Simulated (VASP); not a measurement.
# YSb (Fm-3m) in VASP: notebook

The runs below take YSb through relaxation of cell and atoms, with PBEsol.

Everything below comes from runs of VASP 6.6.1. Logs are shortened: lines on timing, memory, paths and dates and some standing lists are left out, and cuts for length are marked.

## Step 1: The cell of the first run

Symmetry: Fm-3m, No. 225, cubic system. The conventional cell has a = 6.190 Å, b = 6.190 Å, c = 6.190 Å, α = 90.00°, β = 90.00°, γ = 90.00°. Y (site symmetry m-3m) has 6 Sb at 3.10 Å within 4.1 Å. Sb (site symmetry m-3m) has 6 Y at 3.10 Å within 4.1 Å.

## Step 2: Relaxation of cell and atoms, PBEsol, target pressure 15 GPa, at which the enthalpy is minimised

Contents of INCAR:

```
SYSTEM = YSb
PREC = Accurate ; ENCUT = 500
EDIFF = 1E-7 ; ISMEAR = 0
SIGMA = 0.1 ; LREAL = .FALSE.
LASPH = .TRUE. ; NELM = 120
ALGO = Normal ; ISIF = 3
LWAVE = .FALSE. ; LCHARG = .FALSE.
GGA = PS ; IBRION = 2
NSW = 80 ; EDIFFG = -0.02
PSTRESS = 150.0 ; GGA_COMPAT = .FALSE.
NELMIN = 4
```

Contents of KPOINTS:

```
Automatic mesh
0
G
  6 6 6
  0 0 0
```

Contents of POSCAR:

```
YSb
1.0
    0.0000000000      3.0950000000      3.0950000000
    3.0950000000      0.0000000000      3.0950000000
    3.0950000000      3.0950000000      0.0000000000
Y Sb
1 1
Direct
    0.0000000000      0.0000000000      0.0000000000
    0.5000000000      0.5000000000      0.5000000000
```

Potentials or basis: VASP PAW PBE potentials, release 64 (Y_sv, Sb).

On the command line:

```sh
cat potpaw_PBE.64/Y_sv/POTCAR potpaw_PBE.64/Sb/POTCAR > POTCAR
mpirun -np 1 vasp_std > vasp.out
```

OUTCAR:

```text
SYSTEM = YSb
   PREC = Accurate
   ENCUT = 500
   EDIFF = 1E-7
   ISMEAR = 0
   LREAL = .FALSE.
   LASPH = .TRUE.
   NELM = 120
   ISIF = 3
   GGA = PS
   IBRION = 2
   NSW = 80
   EDIFFG = -0.02
   PSTRESS = 150.0
   NELMIN = 4

 ion  position               nearest neighbor table
   1  0.000  0.000  0.000-   2 3.10   2 3.10   2 3.10   2 3.10   2 3.10   2 3.10
   2  0.500  0.500  0.500-   1 3.10   1 3.10   1 3.10   1 3.10   1 3.10   1 3.10

  LATTYP: Found a face centered cubic cell.
 ALAT       =     6.1900000000

  Lattice vectors:

 A1 = (   0.0000000000,   3.0950000000,   3.0950000000)
 A2 = (   3.0950000000,   0.0000000000,   3.0950000000)
 A3 = (   3.0950000000,   3.0950000000,   0.0000000000)

Analysis of symmetry for initial positions (statically):
=====================================================================
 Subroutine PRICEL returns:
 Original cell was already a primitive cell.

 Routine SETGRP: Setting up the symmetry group for a
 face centered cubic supercell.

 Subroutine GETGRP returns: Found 48 space group operations
 (whereof 48 operations were pure point group operations)
 out of a pool of 48 trial point group operations.

The static configuration has the point symmetry O_h .

Analysis of symmetry for dynamics (positions and initial velocities):
=====================================================================
 Subroutine PRICEL returns:
 Original cell was already a primitive cell.

 Routine SETGRP: Setting up the symmetry group for a
 face centered cubic supercell.

 Subroutine GETGRP returns: Found 48 space group operations
 (whereof 48 operations were pure point group operations)
 out of a pool of 48 trial point group operations.

The dynamic configuration has the point symmetry O_h .

 Subroutine INISYM returns: Found 48 space group operations
 (whereof 48 operations are pure point group operations),
 and found     1 'primitive' translations

----------------------------------------------------------------------------------------

                                     Primitive cell

  volume of cell :      59.2942

  direct lattice vectors                    reciprocal lattice vectors
     0.000000000  3.095000000  3.095000000    -0.161550889  0.161550889  0.161550889
     3.095000000  0.000000000  3.095000000     0.161550889 -0.161550889  0.161550889
     3.095000000  3.095000000  0.000000000     0.161550889  0.161550889 -0.161550889

  length of vectors
     4.376990976  4.376990976  4.376990976     0.279814347  0.279814347  0.279814347

  position of ions in fractional coordinates (direct lattice)
     0.000000000  0.000000000  0.000000000
     0.500000000  0.500000000  0.500000000

  ion indices of the primitive-cell ions
   primitive index   ion index
                 1           1
                 2           2

----------------------------------------------------------------------------------------

 KPOINTS: Automatic mesh

Automatic generation of k-mesh.
 Grid dimensions read from file:
 generate k-points for:    6    6    6

 Generating k-lattice:

  Cartesian coordinates                     Fractional coordinates (reciprocal lattice)
    -0.026925148  0.026925148  0.026925148     0.166666667  0.000000000  0.000000000
     0.026925148 -0.026925148  0.026925148     0.000000000  0.166666667  0.000000000
     0.026925148  0.026925148 -0.026925148     0.000000000  0.000000000  0.166666667

  Length of vectors
     0.046635724  0.046635724  0.046635724

  Shift w.r.t. Gamma in fractional coordinates (k-lattice)
     0.000000000  0.000000000  0.000000000

 Subroutine IBZKPT returns following result:
 ===========================================

 Found     16 irreducible k-points:

 Following reciprocal coordinates:
            Coordinates               Weight
  0.000000  0.000000  0.000000      1.000000
  0.166667  0.000000  0.000000      8.000000
  0.333333  0.000000  0.000000      8.000000
  0.500000  0.000000  0.000000      4.000000
  0.166667  0.166667  0.000000      6.000000
  0.333333  0.166667  0.000000     24.000000
[... 8 lines left out ...]
 -0.333333  0.333333  0.166667     24.000000
 -0.333333  0.500000  0.166667     12.000000
   k-points           NKPTS =     16   k-points in BZ     NKDIM =     16   number of bands    NBANDS=     12
   number of dos      NEDOS =    301   number of ions     NIONS =      2
   total plane-waves  NPLWV =  32768
   dimension x,y,z NGX =    32 NGY =   32 NGZ =   32
   dimension x,y,z NGXF=    64 NGYF=   64 NGZF=   64
   ions per type =               1   1
   NGX,Y,Z   is equivalent  to a cutoff of  12.15, 12.15, 12.15 a.u.
   NGXF,Y,Z  is equivalent  to a cutoff of  24.31, 24.31, 24.31 a.u.
 SYSTEM =  YSb
   PREC   = accura    normal or accurate (medium, high low for compatibility)
   ISTART =      0    job   : 0-new  1-cont  2-samecut
   ICHARG =      2    charge: 1-file 2-atom 10-const
   ISPIN  =      1    spin polarized calculation?
[... 17 lines left out ...]
   NUPDOWN=      -1.0000    fix difference up-down
   EMIN   =  10.00;   EMAX   =-10.00  energy-range for DOS
   EFERMI =   0.00;   METHOD = LEGACY
   ISMEAR =     0;   SIGMA  =   0.10  broadening in eV -4-tet -1-fermi 0-gaus
   EFERMI_NEDOS =   21; number of points for ismear=-14 and -15
   IALGO  =     38    algorithm
   IMIX   =      4    mixing-type and parameters
     AMIX     =   0.40;   BMIX     =  1.00
     AMIX_MAG =   1.60;   BMIX_MAG =  1.00
  volume/ion in A,a.u.               =      29.65       200.07
  Fermi-wavevector in a.u.,A,eV,Ry     =   1.057899  1.999139 15.226962  1.119150
  Thomas-Fermi vector in A             =   2.193189
   LORBIT       =      0    0 simple, 1 ext, 2 COOP (PROOUT), +10 PAW based schemes
   GGA     = PS    functional components
   LHFCALC =     F    Hartree Fock is set to
   AEXX    =    0.0000 exact exchange contribution
   IVDW    =     0    specifies the selected vdW correction
   LEPSILON=     F    determine dielectric tensor
   LRPA    =     F    only Hartree local field effects (RPA)
 conjugate gradient relaxation of ions
 non-spin polarized calculation
 Gauss-broadening in eV      SIGMA  =   0.10
  energy-cutoff  :      500.00
  volume of cell :       59.29
 maximum number of plane-waves:      1524
   NGX = 15   NGY = 15   NGZ = 15

--------------------------------------- Ionic step        1  -------------------------------------------

 number of electron      15.9999999 magnetization

 Free energy of the ion-electron system (eV)
  ---------------------------------------------------
  ext. energy  EPLUGINS =         0.00000000
  ---------------------------------------------------
  free energy    TOTEN  =       -13.75966649 eV

  energy without entropy =      -13.75570362  energy(sigma->0) =      -13.75768506

 E-fermi :   4.8061     XC(G=0):  -9.7905

 val. band max:        4.7543857308   @ k =   0.1667   0.1667   0.0000
 cond. band min:       4.8122463051   @ k =   0.3333   0.3333   0.0000
 fundamental gap:      0.0578605743
 Fermi energy:         4.8060504431

 k-point     1 :       0.0000    0.0000    0.0000
  band No.  band energies     occupation
      1     -37.8028      2.00000
      2     -17.7840      2.00000
      3     -17.7840      2.00000
      4     -17.7840      2.00000
      5      -4.8595      2.00000
      6       5.7444      0.00000
      7       5.7444      0.00000
      8       5.7444      0.00000
      9       6.0636      0.00000
     10       6.0636      0.00000
     11       6.0636      0.00000
     12       6.6843      0.00000

 k-point     2 :       0.1667    0.0000    0.0000
  band No.  band energies     occupation
      1     -37.8016      2.00000
      2     -17.8099      2.00000
      3     -17.7851      2.00000
      4     -17.7851      2.00000
      5      -4.5745      2.00000
      6       3.7679      2.00000
      7       4.5228      1.99994
      8       4.5228      1.99994
      9       6.4541      0.00000
     10       6.4541      0.00000
     11       6.6181      0.00000
     12       8.2627      0.00000
[... 351 lines left out ...]
  FREE ENERGIE OF THE ION-ELECTRON SYSTEM (eV)
  ---------------------------------------------------
  free  energy   TOTEN  =       -13.4357279326 eV

  energy  without entropy=      -13.4325933228  energy(sigma->0) =      -13.43416063

  enthalpy is  TOTEN    =        -8.8726946434 eV   P V=        4.5630332892

--------------------------------------- Ionic step        5  -------------------------------------------

 number of electron      16.0000000 magnetization

 Free energy of the ion-electron system (eV)
  ---------------------------------------------------
  ext. energy  EPLUGINS =         0.00000000
  ---------------------------------------------------
  free energy    TOTEN  =       -13.41753061 eV

  energy without entropy =      -13.41439602  energy(sigma->0) =      -13.41596331

 E-fermi :   6.4984     XC(G=0): -10.6670

 val. band max:        6.4983596124   @ k =   0.1667   0.1667   0.0000
 cond. band min:       7.0141235033   @ k =   0.1667   0.1667   0.0000
 fundamental gap:      0.5157638909
 Fermi energy:         6.4983605507

 k-point     1 :       0.0000    0.0000    0.0000
  band No.  band energies     occupation
      1     -35.3714      2.00000
      2     -15.4360      2.00000
      3     -15.4360      2.00000
      4     -15.4360      2.00000
      5      -3.9604      2.00000
      6       7.6988      0.00000
      7       7.6988      0.00000
      8       7.6988      0.00000
      9       7.8743      0.00000
     10       7.8743      0.00000
     11       7.8743      0.00000
     12       8.6442      0.00000

 k-point     2 :       0.1667    0.0000    0.0000
  band No.  band energies     occupation
      1     -35.3675      2.00000
      2     -15.5028      2.00000
      3     -15.4372      2.00000
      4     -15.4372      2.00000
      5      -3.5564      2.00000
      6       5.4278      2.00000
      7       6.1824      1.99999
      8       6.1824      1.99999
      9       8.2167      0.00000
     10       8.2167      0.00000
     11       8.6196      0.00000
     12      10.7565      0.00000
[... 230 lines left out ...]
 POSITION                                       TOTAL-FORCE (eV/Angst)
 -----------------------------------------------------------------------------------
      0.00000     -0.00000      0.00000        -0.000000      0.000000      0.000000
      2.89530      2.89530      2.89530         0.000000      0.000000     -0.000000
 -----------------------------------------------------------------------------------
    total drift:                                0.000000     -0.000000     -0.000000

  FREE ENERGIE OF THE ION-ELECTRON SYSTEM (eV)
  ---------------------------------------------------
  free  energy   TOTEN  =       -13.4175306058 eV

  energy  without entropy=      -13.4143960188  energy(sigma->0) =      -13.41596331

  enthalpy is  TOTEN    =        -8.8729605824 eV   P V=        4.5445700234

 reached required accuracy - stopping structural energy minimisation
```

It took 73 s on 1 thread of Intel Xeon (Emerald Rapids), shared host; peak memory 0.2 GiB.

Results:

```yaml
Free_energy: -13.4175 eV
Relaxed_volume: 24.27 Å³/atom
Relaxed_cell: a = 4.095 Å, b = 4.095 Å, c = 4.095 Å, α = 60.00°, β = 60.00°, γ = 60.00°
Space_group_after_relaxing_to_0.1_Å: Fm-3m (No. 225)
Energy_change_on_relaxing_the_run_minimises_the_enthalpy: +171.1 meV/atom
Ionic_steps: 5
Pressure_after_relaxing: 15.0 GPa
Band_gap_on_the_k_mesh: zero (bands 8 and 9 overlap by 1.59 eV)
```

Step by step:
| step | energy change (eV) | largest force (eV/Å) | pressure (GPa) | volume (Å³) |
| --- | --- | --- | --- | --- |
| 1 | 0.0000 | 0.0000 | -2.05 | 59.29 |
| 2 | 3.3374 | 0.0000 | 73.46 | 36.13 |
| 3 | 0.2669 | 0.0000 | 12.96 | 49.40 |
| 4 | 0.3239 | 0.0000 | 14.54 | 48.74 |
| 5 | 0.3421 | 0.0000 | 15.03 | 48.54 |

Final structure:
```
CELL_PARAMETERS angstrom
0.00000 2.89530 2.89530
2.89530 0.00000 2.89530
2.89530 2.89530 0.00000
ATOMIC_POSITIONS crystal
Y 0.00000 0.00000 0.00000
Sb 0.50000 0.50000 0.50000
```

Caveat: the cell is relaxed towards a set pressure, so the run minimises the enthalpy, not the energy; the volume moved by over 15 % at a fixed basis, so the end points are rough; the PAW data sets were made with another functional, which shifts forces and pressure a little; spin-orbit coupling is left out, which moves the levels of the heavy elements.

## Step 3: Relaxation of cell and atoms, PBEsol, target pressure 30 GPa, at which the enthalpy is minimised

Contents of INCAR:

```
  PREC = Accurate
  ENCUT = 500
  EDIFF = 1E-7
  ISMEAR = 0
  SIGMA = 0.1
  LREAL = False
  LASPH = True
  NELM = 120
  ALGO = Normal
  ISIF = 3
  LWAVE = False
  LCHARG = False
  GGA = PS
  IBRION = 2
  NSW = 80
  EDIFFG = -0.02
  PSTRESS = 300.0
  GGA_COMPAT = False
  NELMIN = 4
```

Contents of KPOINTS:

```
regular mesh
0
Gamma
  6 6 6
```

POSCAR is that of step 2.

Potentials or basis: VASP PAW PBE potentials, release 64 (Y_sv, Sb).

On the command line:

```sh
cat potpaw_PBE.64/Y_sv/POTCAR potpaw_PBE.64/Sb/POTCAR > POTCAR
mpirun -np 1 vasp_std > vasp.out
```

Run time: 64 s. Hardware: 1 thread of Intel Xeon 8481C, shared host; peak memory 0.22 GiB.

It converged, with:

```yaml
Free_energy: -12.7588 eV
Relaxed_volume: 21.87 Å³/atom
Relaxed_cell: a = 3.955 Å, b = 3.955 Å, c = 3.955 Å, α = 60.00°, β = 60.00°, γ = 60.00°
Space_group_after_relaxing_to_0.1_Å: Fm-3m (No. 225)
Energy_change_on_relaxing_the_run_minimises_the_enthalpy: +500.4 meV/atom
Ionic_steps: 5
Pressure_after_relaxing: 30.1 GPa
Band_gap_on_the_k_mesh: zero (bands 8 and 9 overlap by 1.41 eV)
```

The path:
| step | energy change (eV) | largest force (eV/Å) | pressure (GPa) | volume (Å³) |
| --- | --- | --- | --- | --- |
| 1 | 0.0000 | 0.0000 | -2.05 | 59.29 |
| 2 | 21.2835 | 0.0000 | 440.40 | 21.57 |
| 3 | 0.5371 | 0.0000 | 19.91 | 46.75 |
| 4 | 0.7597 | 0.0000 | 24.98 | 45.15 |
| 5 | 1.0009 | 0.0000 | 30.13 | 43.75 |

Final structure:
```xyz
2
Lattice="0.0000 2.7967 2.7967 2.7967 0.0000 2.7967 2.7967 2.7967 0.0000" Properties=species:S:1:pos:R:3 pbc="T T T"
Y     0.0000    0.0000    0.0000
Sb    2.7967    2.7967    2.7967
```

Levels at points of the mesh, in eV from the Fermi level:
| k point | band 6 | band 7 | band 8 | band 9 | band 10 | band 11 |
| --- | --- | --- | --- | --- | --- | --- |
| (0.00, 0.00, 0.00) | 1.10 | 1.10 | 1.10 | 1.65 | 1.65 | 2.25 |
| (0.50, 0.00, 0.00) | -5.10 | -2.19 | -2.19 | 3.75 | 3.75 | 4.17 |
| (0.50, 0.50, 0.00) | -2.98 | -1.11 | -0.20 | -0.20 | 3.51 | 4.84 |

Caveat: the cell is relaxed towards a set pressure, so the run minimises the enthalpy, not the energy; the volume moved by over 15 % at a fixed basis, so the end points are rough; the PAW data sets were made with another functional, which shifts forces and pressure a little; spin-orbit coupling is left out, which moves the levels of the heavy elements.

## Step 4: Relaxation of cell and atoms, PBEsol, target pressure 45 GPa, at which the enthalpy is minimised

Contents of INCAR:

```
SYSTEM = YSb
PREC = Accurate ; ENCUT = 500
EDIFF = 1E-7 ; ISMEAR = 0
SIGMA = 0.1 ; LREAL = .False.
LASPH = .True. ; NELM = 120
ALGO = Normal ; ISIF = 3
LWAVE = .False. ; LCHARG = .False.
GGA = PS ; IBRION = 2
NSW = 80 ; EDIFFG = -0.02
PSTRESS = 450.0 ; GGA_COMPAT = .False.
NELMIN = 4
```

Contents of KPOINTS:

```
Automatic mesh
0
Gamma
  6 6 6
  0 0 0
```

POSCAR is that of step 3.

On the command line:

```sh
cat potpaw_PBE.64/Y_sv/POTCAR potpaw_PBE.64/Sb/POTCAR > POTCAR
mpirun -np 1 vasp_std > vasp.out
```

It took 72 s on 1 thread of Intel Xeon 8481C, shared host; peak memory 0.26 GiB.

Results (log left out):

```yaml
Free_energy: -12.0110 eV
Relaxed_volume: 20.26 Å³/atom
Relaxed_cell: a = 3.855 Å, b = 3.855 Å, c = 3.855 Å, α = 60.00°, β = 60.00°, γ = 60.00°
Space_group_after_relaxing_to_0.1_Å: Fm-3m (No. 225)
Energy_change_on_relaxing_the_run_minimises_the_enthalpy: +874.3 meV/atom
Ionic_steps: 6
Pressure_after_relaxing: 44.9 GPa
Band_gap_on_the_k_mesh: zero (bands 8 and 9 overlap by 1.24 eV)
```

Step by step:
```csv
step,energy change (eV),largest force (eV/Å),pressure (GPa),volume (Å³)
1,0.0000,0.0000,-2.05,59.29
2,89.6280,0.0000,2358.55,11.57
3,0.3545,0.0000,15.36,48.41
4,0.6833,0.0000,23.28,45.66
5,1.8734,0.0000,47.18,40.09
6,1.7486,0.0000,44.87,40.52
```

Final structure:
```
Y Sb
1.0
     0.00000    2.72617    2.72617
     2.72617    0.00000    2.72617
     2.72617    2.72617    0.00000
Y Sb
1 1
Cartesian
  0.0000 0.0000 0.0000
  2.7262 2.7262 2.7262
```

Levels at points of the mesh, in eV from the Fermi level:
| k point | band 4 | band 5 | band 6 | band 7 | band 8 | band 9 | band 10 | band 11 | band 12 |
| --- | --- | --- | --- | --- | --- | --- | --- | --- | --- |
| (0.00, 0.00, 0.00) | -21.52 | -11.28 | 0.99 | 0.99 | 0.99 | 1.87 | 1.87 | 2.32 | 2.32 |
| (0.50, 0.00, 0.00) | -21.51 | -8.18 | -5.43 | -2.40 | -2.40 | 3.88 | 3.88 | 4.32 | 4.64 |
| (0.50, 0.50, 0.00) | -21.68 | -9.56 | -2.99 | -1.40 | -0.05 | -0.05 | 3.70 | 5.09 | 5.09 |

Caveat: the cell is relaxed towards a set pressure, so the run minimises the enthalpy, not the energy; the volume moved by over 15 % at a fixed basis, so the end points are rough; the PAW data sets were made with another functional, which shifts forces and pressure a little; spin-orbit coupling is left out, which moves the levels of the heavy elements.

## Step 5: Relaxation of cell and atoms, PBEsol

Contents of INCAR:

```
PREC = Accurate ; ENCUT = 500
EDIFF = 1E-7 ; ISMEAR = 0
SIGMA = 0.1 ; LREAL = False
LASPH = True ; NELM = 120
ALGO = Normal ; ISIF = 3
LWAVE = False ; LCHARG = False
GGA = PS ; IBRION = 2
NSW = 80 ; EDIFFG = -0.02
GGA_COMPAT = False ; NELMIN = 4
```

Contents of KPOINTS:

```
Automatic mesh
0
Gamma
  6 6 6
```

POSCAR is that of step 4.

On the command line:

```sh
cat potpaw_PBE.64/Y_sv/POTCAR potpaw_PBE.64/Sb/POTCAR > POTCAR
mpirun -np 1 vasp_std > vasp.out
```

Run time: 37 s. Hardware: 1 thread of Intel Xeon 8481C, shared host; peak memory 0.2 GiB.

It converged, with:

```
Free energy                           : -13.7729 eV
Relaxed volume                        : 28.64 Å³/atom
Relaxed cell                          : a = 4.327 Å, b = 4.327 Å, c = 4.327 Å, α = 60.00°, β = 60.00°, γ = 60.00°
Space group after relaxing (to 0.1 Å) : Fm-3m (No. 225)
Energy gained by relaxing             : 6.6 meV/atom
Ionic steps                           : 3
Pressure after relaxing               : 0.0 GPa
Band gap on the k mesh                : zero (bands 8 and 9 overlap by 1.36 eV)
```

The path:
| step | energy change (eV) | largest force (eV/Å) | pressure (GPa) | volume (Å³) |
| --- | --- | --- | --- | --- |
| 1 | 0.0000 | 0.0000 | -2.05 | 59.29 |
| 2 | -0.0081 | 0.0000 | 1.39 | 56.10 |
| 3 | -0.0132 | 0.0000 | 0.00 | 57.29 |

Final structure:
```
CELL_PARAMETERS angstrom
0.00000 3.05971 3.05971
3.05971 0.00000 3.05971
3.05971 3.05971 0.00000
ATOMIC_POSITIONS crystal
Y 0.00000 0.00000 0.00000
Sb 0.50000 0.50000 0.50000
```

Levels at points of the mesh, in eV from the Fermi level:
```tsv
k point	band 4	band 5	band 6	band 7	band 8	band 9	band 10	band 11	band 12
(0.00, 0.00, 0.00)	-22.45	-9.78	1.02	1.02	1.02	1.27	1.27	1.27	1.94
(0.50, 0.00, 0.00)	-22.46	-8.21	-4.12	-1.63	-1.63	3.17	3.17	3.44	3.60
(0.50, 0.50, 0.00)	-22.49	-8.56	-2.74	-0.51	-0.51	-0.34	2.82	3.22	3.87
```

Caveat: the PAW data sets were made with another functional, which shifts forces and pressure a little; spin-orbit coupling is left out, which moves the levels of the heavy elements.

## Step 6: Overview

```tsv
cell	gap on the mesh (eV)	pressure (GPa)
relaxed to 15 GPa	none	15.0
relaxed to 30 GPa	none	30.1
relaxed to 45 GPa	none	44.9
relaxed	none	0.0
```

Alike in all rows: task relaxation of cell and atoms; level PBEsol; potentials or basis VASP PAW PBE potentials, release 64 (Y_sv, Sb); no spin polarisation; k mesh 6 × 6 × 6; cutoff (eV) 500; smearing gaussian 0.1 eV.

Caveats: the PAW data sets were made with another functional, which shifts forces and pressure a little; spin-orbit coupling is left out, which moves the levels of the heavy elements; the cell is relaxed towards a set pressure, so the run minimises the enthalpy, not the energy (at least some runs); the volume moved by over 15 % at a fixed basis, so the end points are rough (at least some runs).

Total energies depend on the potentials used, so only differences within one code and one set of settings carry meaning.

The gap in the log of VASP goes by the Fermi energy; the results here count the filled bands.